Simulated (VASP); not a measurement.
# A VASP study of FeSi2 (Linzhiite) (PBEsol + U): structure first, properties next, part 3 of 8

What structure does FeSi2 (Linzhiite) take at this level, and what are its properties? The start is a cell from a database of measured crystal structures.

VASP 6.6.1, plane waves and PAW; the level of theory is named at each step.

Still holding for the runs below: The cell holds one magnetic atom, so no antiferromagnetic order fits into it. The k-mesh is coarse for a metal. A U on the itinerant d states of such a compound is hard to justify; it moves the bands at the Fermi level.

So far, moment of the cell, from the last line of the log (μB): step 3 (full relaxation (PBEsol + U)) -0.200. The relaxed cell has a = 2.659, c = 5.095 Å (conventional setting).

## (4) Second relaxation

Level of this step: PBEsol, DFT+U (Fe d 3 eV), spin-polarised from a ferromagnetic start (one magnetic atom a cell); plane waves and PAW (Fe, Si) (VASP).

A relaxation keeps the plane waves of the cell it began with, so it is repeated from the new cell, on a basis made for it.

File INCAR:

```
SYSTEM = FeSi2
PREC = Accurate
ENCUT = 400
EDIFF = 1E-06
NELM = 100
ISMEAR = 0
SIGMA = 0.05
LREAL = .FALSE.
ALGO = Normal
GGA = PS
NBANDS = 15
ISPIN = 2
MAGMOM = 3 0 0
LDAU = .TRUE.
LDAUTYPE = 2
LDAUL = 2 -1
LDAUU = 3 0
LDAUJ = 0 0
LDAUPRINT = 1
LASPH = .TRUE.
LMAXMIX = 4
LORBIT = 11
LWAVE = .FALSE.
LCHARG = .FALSE.
KPAR = 2
IBRION = 2
NSW = 60
ISIF = 3
EDIFFG = -0.01
```

File POSCAR:

```
FeSi2
1.0
    2.6587619130      0.0000000000      0.0000000000
    0.0000000000      2.6587619130      0.0000000000
    0.0000000000      0.0000000000      5.0951332702
Fe Si
1 2
Direct
    0.0000000000      0.0000000000      0.0000000000
    0.5000000000      0.5000000000      0.2706572249
    0.5000000000      0.5000000000      0.7293427751
```

File KPOINTS:

```
Automatic mesh
0
Gamma
8 8 5
0 0 0
```

PAW data sets: Fe and Si (PBE family, release 64).

Command:

```
> mpirun -np 2 vasp_std
```

What it wrote:

```text
[... set-up lines as in an earlier step ...]
 entering main loop
       N       E                     dE             d eps       ncg     rms          rms(c)
DAV:   1     0.522295000869E+02    0.52230E+02   -0.59257E+03  2748   0.851E+02
DAV:   2    -0.169061103927E+02   -0.69136E+02   -0.62315E+02  2847   0.186E+02
DAV:   3    -0.195336415757E+02   -0.26275E+01   -0.25768E+01  3677   0.412E+01
DAV:   4    -0.195763618742E+02   -0.42720E-01   -0.42672E-01  3080   0.506E+00
DAV:   5    -0.195774596456E+02   -0.10978E-02   -0.10976E-02  3697   0.844E-01    0.192E+01
DAV:   6    -0.216496001347E+02   -0.20721E+01   -0.16408E+01  3440   0.851E+01    0.155E+01
DAV:   7    -0.186907520348E+02    0.29588E+01   -0.92658E+00  3550   0.743E+01    0.646E+00
DAV:   8    -0.187275517401E+02   -0.36800E-01   -0.49913E-01  3579   0.740E+00    0.339E+00
DAV:   9    -0.187948164350E+02   -0.67265E-01   -0.85408E-02  3730   0.436E+00    0.172E+00
DAV:  10    -0.188359537438E+02   -0.41137E-01   -0.48807E-02  4116   0.371E+00    0.742E-01
DAV:  11    -0.188427115460E+02   -0.67578E-02   -0.64488E-03  3746   0.103E+00    0.457E-01
DAV:  12    -0.188459132243E+02   -0.32017E-02   -0.34988E-03  3896   0.929E-01    0.178E-01
DAV:  13    -0.188463741435E+02   -0.46092E-03   -0.42395E-04  3921   0.252E-01    0.781E-02
DAV:  14    -0.188464221836E+02   -0.48040E-04   -0.86341E-05  4182   0.157E-01    0.436E-02
DAV:  15    -0.188464393486E+02   -0.17165E-04   -0.12869E-05  3779   0.545E-02    0.206E-02
DAV:  16    -0.188464431550E+02   -0.38063E-05   -0.42343E-06  3449   0.339E-02    0.628E-03
DAV:  17    -0.188464436171E+02   -0.46210E-06   -0.53223E-07  1586   0.115E-02
   1 F= -.18846444E+02 E0= -.18846210E+02  d E =-.188464E+02  mag=     0.1996
 curvature:   0.00 expect dE= 0.000E+00 dE for cont linesearch  0.000E+00
 trial: gam= 0.00000 g(F)=  0.428E-06 g(S)=  0.396E-04 ort = 0.000E+00 (trialstep = 0.100E+01)
 search vector abs. value=  0.401E-04
 bond charge predicted
       N       E                     dE             d eps       ncg     rms          rms(c)
DAV:   1    -0.188467066401E+02   -0.26349E-03   -0.27685E-03  3122   0.993E-01    0.167E-01
DAV:   2    -0.188472839537E+02   -0.57731E-03   -0.31333E-03  3521   0.147E+00    0.253E-01
DAV:   3    -0.188464442093E+02    0.83974E-03   -0.14267E-03  3506   0.101E+00    0.270E-02
DAV:   4    -0.188464410070E+02    0.32023E-05   -0.43614E-05  2812   0.419E-02    0.115E-02
DAV:   5    -0.188464403112E+02    0.69578E-06   -0.91213E-07  2390   0.241E-02
   2 F= -.18846440E+02 E0= -.18846207E+02  d E =0.330584E-05  mag=     0.1996
 trial-energy change:    0.000003  1 .order   -0.000001   -0.000040    0.000039
 step:   0.4336(harm=  0.5094)  dis= 0.00004  next Energy=   -18.846452 (dE=-0.835E-05)
 bond charge predicted
       N       E                     dE             d eps       ncg     rms          rms(c)
DAV:   1    -0.188465403172E+02   -0.99310E-04   -0.89746E-04  3150   0.565E-01    0.939E-02
DAV:   2    -0.188467225034E+02   -0.18219E-03   -0.10049E-03  3529   0.832E-01    0.144E-01
DAV:   3    -0.188464554792E+02    0.26702E-03   -0.45082E-04  3514   0.569E-01    0.155E-02
DAV:   4    -0.188464536652E+02    0.18140E-05   -0.13195E-05  2791   0.239E-02    0.732E-03
DAV:   5    -0.188464532136E+02    0.45156E-06   -0.30482E-07  1525   0.144E-02
   3 F= -.18846453E+02 E0= -.18846220E+02  d E =-.959657E-05  mag=     0.1996
 curvature:  -0.25 expect dE=-0.553E-06 dE for cont linesearch -0.284E-06
 trial: gam= 0.00000 g(F)=  0.555E-06 g(S)=  0.167E-05 ort =-0.676E-05 (trialstep = 0.887E+00)
 search vector abs. value=  0.222E-05
 reached required accuracy - stopping structural energy minimisation
```

Elapsed: 48 s, on 2 MPI ranks of AMD EPYC 7R43, shared host; peak memory 0.24 GiB.

OUTCAR, selected parts (step 4):

```text
  LATTYP: Found a simple tetragonal cell.
 ALAT       =     2.6587619130
 C/A-ratio  =     1.9163555959

The static configuration has the point symmetry D_4h.

 Found     45 irreducible k-points:

   ENCUT  =  400.0 eV  29.40 Ry    5.42 a.u.   4.34  4.34  8.31*2*pi/ulx,y,z

   NELECT =      16.0000    total number of electrons

atom =   1  type =  1  l = 2

 onsite density matrix

spin component  1

  0.8060  0.0000  0.0000  0.0000  0.0000
  0.0000  0.7487  0.0000  0.0000  0.0000
  0.0000  0.0000  0.6983  0.0000  0.0000
  0.0000  0.0000  0.0000  0.7487  0.0000
  0.0000  0.0000  0.0000  0.0000  0.5597

spin component  2

  0.8026  0.0000  0.0000 -0.0000  0.0000
  0.0000  0.7328  0.0000  0.0000 -0.0000
  0.0000  0.0000  0.6439  0.0000  0.0000
 -0.0000  0.0000  0.0000  0.7328 -0.0000
  0.0000 -0.0000  0.0000 -0.0000  0.4207

 occupancies and eigenvectors

  o =  0.4207  v =  0.0000  0.0000  0.0000  0.0000  0.0000  0.0000 -0.0000  0.0000  0.0000 -1.0000      0.0000  0.0000  0.0000  0.0000  0.0000  0.0000  0.0000  0.0000  0.0000  0.0000
  o =  0.5597  v =  0.0000  0.0000 -0.0000 -0.0000 -1.0000  0.0000  0.0000  0.0000  0.0000  0.0000      0.0000  0.0000  0.0000  0.0000  0.0000  0.0000  0.0000  0.0000  0.0000  0.0000
  o =  0.6439  v =  0.0000  0.0000  0.0000  0.0000  0.0000  0.0000  0.0000  1.0000 -0.0000  0.0000      0.0000  0.0000  0.0000  0.0000  0.0000  0.0000  0.0000  0.0000  0.0000  0.0000
  o =  0.6983  v =  0.0000  0.0000 -1.0000  0.0000  0.0000  0.0000  0.0000  0.0000  0.0000  0.0000      0.0000  0.0000  0.0000  0.0000  0.0000  0.0000  0.0000  0.0000  0.0000  0.0000
  o =  0.7328  v =  0.0000  0.0000  0.0000  0.0000  0.0000  0.0000 -0.9450  0.0000  0.3270  0.0000      0.0000  0.0000  0.0000  0.0000  0.0000  0.0000  0.0000  0.0000  0.0000  0.0000
  o =  0.7328  v =  0.0000  0.0000  0.0000  0.0000  0.0000  0.0000 -0.3270 -0.0000 -0.9450  0.0000      0.0000  0.0000  0.0000  0.0000  0.0000  0.0000  0.0000  0.0000  0.0000  0.0000
  o =  0.7487  v =  0.0000 -0.6312 -0.0000  0.7756 -0.0000  0.0000  0.0000  0.0000  0.0000  0.0000      0.0000  0.0000  0.0000  0.0000  0.0000  0.0000  0.0000  0.0000  0.0000  0.0000
  o =  0.7487  v =  0.0000 -0.7756 -0.0000 -0.6312  0.0000  0.0000  0.0000  0.0000  0.0000  0.0000      0.0000  0.0000  0.0000  0.0000  0.0000  0.0000  0.0000  0.0000  0.0000  0.0000
  o =  0.8026  v =  0.0000  0.0000  0.0000  0.0000  0.0000  1.0000  0.0000  0.0000  0.0000  0.0000      0.0000  0.0000  0.0000  0.0000  0.0000  0.0000  0.0000  0.0000  0.0000  0.0000
  o =  0.8060  v =  1.0000  0.0000  0.0000  0.0000  0.0000  0.0000  0.0000  0.0000  0.0000  0.0000      0.0000  0.0000  0.0000  0.0000  0.0000  0.0000  0.0000  0.0000  0.0000  0.0000

 E-fermi :  10.1748

 spin component 1
 k-point     1 :       0.0000    0.0000    0.0000
  band No.  band energies     occupation
    ...
      4       6.4243      1.00000
      5       8.2554      1.00000
      6       8.2621      1.00000
      7       8.2621      1.00000
      8       8.9148      1.00000
      9      14.9874      0.00000
     10      14.9874      0.00000
     11      16.7715      0.00000
     12      17.3980      0.00000
     13      18.2377      0.00000
    ...

 k-point     2 :       0.1250    0.0000    0.0000
  band No.  band energies     occupation
    ...
      4       6.4082      1.00000
      5       8.0097      1.00000
      6       8.2360      1.00000
      7       8.3192      1.00000
      8       8.6555      1.00000
      9      12.5463      0.00000
     10      15.4050      0.00000
     11      16.4311      0.00000
     12      17.1647      0.00000
     13      17.9062      0.00000
    ...

 k-point     3 :       0.2500    0.0000    0.0000
  band No.  band energies     occupation
    ...
      4       5.8132      1.00000
      5       7.4003      1.00000
      6       7.9484      1.00000
      7       8.1119      1.00000
      8       8.4607      1.00000
      9      10.4422      0.00000
     10      13.9665      0.00000
     11      15.8036      0.00000
     12      16.4836      0.00000
     13      18.1605      0.00000
    ...

 k-point     4 :       0.3750    0.0000    0.0000
  band No.  band energies     occupation
    ...
      5       6.7104      1.00000
      6       7.4492      1.00000
      7       7.6465      1.00000
      8       8.6069      1.00000
      9      10.0843      0.99474
     10      12.1577      0.00000
     11      13.4029      0.00000
     12      17.9422      0.00000
     13      18.2050      0.00000
     14      19.6301      0.00000
    ...

  Total        0.0063602      0.0063602      0.0047911      0.0000000      0.0000000     -0.0000000
  in kB        0.2830822      0.2830822      0.2132429      0.0000000      0.0000000     -0.0000000
  external PRESSURE =       0.2598024 kB  Pullay stress =       0.0000000 kB

  energy-cutoff  :      400.00
  volume of cell :       36.00
      direct lattice vectors                 reciprocal lattice vectors
     2.658388839  0.000000000  0.000000000     0.376167694  0.000000000 -0.000000000
     0.000000000  2.658388839  0.000000000     0.000000000  0.376167694 -0.000000000
     0.000000000  0.000000000  5.093688267    -0.000000000  0.000000000  0.196321398

 POSITION                                       TOTAL-FORCE (eV/Angst)
 -----------------------------------------------------------------------------------
      0.00000      0.00000      0.00000        -0.000000      0.000000      0.000000
      1.32919      1.32919      1.37869         0.000000      0.000000      0.002397
      1.32919      1.32919      3.71500        -0.000000     -0.000000     -0.002397
 -----------------------------------------------------------------------------------
    total drift:                               -0.000000     -0.000000      0.000000

  FREE ENERGIE OF THE ION-ELECTRON SYSTEM (eV)
  ---------------------------------------------------
  free  energy   TOTEN  =       -18.8464532136 eV

  energy  without entropy=      -18.8459862809  energy(sigma->0) =      -18.84621975

 total charge
# of ion       s       p       d       tot
------------------------------------------
    1        0.475   0.728   6.847   8.050
    2        0.732   0.902   0.000   1.634
    3        0.732   0.902   0.000   1.634
--------------------------------------------------
tot          1.938   2.532   6.847  11.317

 magnetization (x)
# of ion       s       p       d       tot
------------------------------------------
    1       -0.002  -0.005   0.229   0.221
    2       -0.002  -0.006   0.000  -0.008
    3       -0.002  -0.006   0.000  -0.008
--------------------------------------------------
tot         -0.006  -0.017   0.229   0.206

[... 5 parts as in an earlier step ...]

[... 10 further parts left out ...]
```

CONTCAR:

```
FeSi2
   1.00000000000000
     2.6583888386320726    0.0000000000000000    0.0000000000000000
     0.0000000000000000    2.6583888386320726    0.0000000000000000
     0.0000000000000000    0.0000000000000000    5.0936882665925500
  Fe              Si
     1     2
Direct
     0.0000000000000000    0.0000000000000000    0.0000000000000000
     0.5000000000000000    0.5000000000000000    0.2706658670800899
     0.5000000000000000    0.5000000000000000    0.7293341329199101
```

Little changed from the start: no atom moved by 0.005 Å and no cell edge by 0.1 %.

Numbers from this step:

```yaml
pressure: 0.02598 GPa
moment_of_the_cell_from_the_last_line_of_the_log: 0.1996 μB
scf_cycles_over_all_ionic_steps: 27
```

Spin moment in the PAW sphere by atom:

| atom | spin moment in the PAW sphere (μB) |
| --- | --- |
| Fe1 | 0.221 |
| Si2 | -0.008 |
| Si3 | -0.008 |

It ends with a largest force of 0.002 eV/Å and a pressure of 0.03 GPa. The volume moved by only 0.06 %, so the volume is settled.

[end of part 3 of 8]

[Lines on the potential files, build, host, timing and source positions are cut from VASP's logs without a mark.]

[Logs are printed without paths, hosts, clocks, repeated set-up lines and the standing remarks that a program may print on its own settings, such as how far it seeks lower states.]

[Hosts, paths, dates, database ids (printed as entryN), source tags and the programs' standing remarks are cut or masked in the printed files.]

[A measured line is paired with the nearest computed mode of its activity, which favours agreement.]

[In band tables of VASP the shares of atoms and orbitals are scaled to a sum of 1 inside the atoms' spheres.]
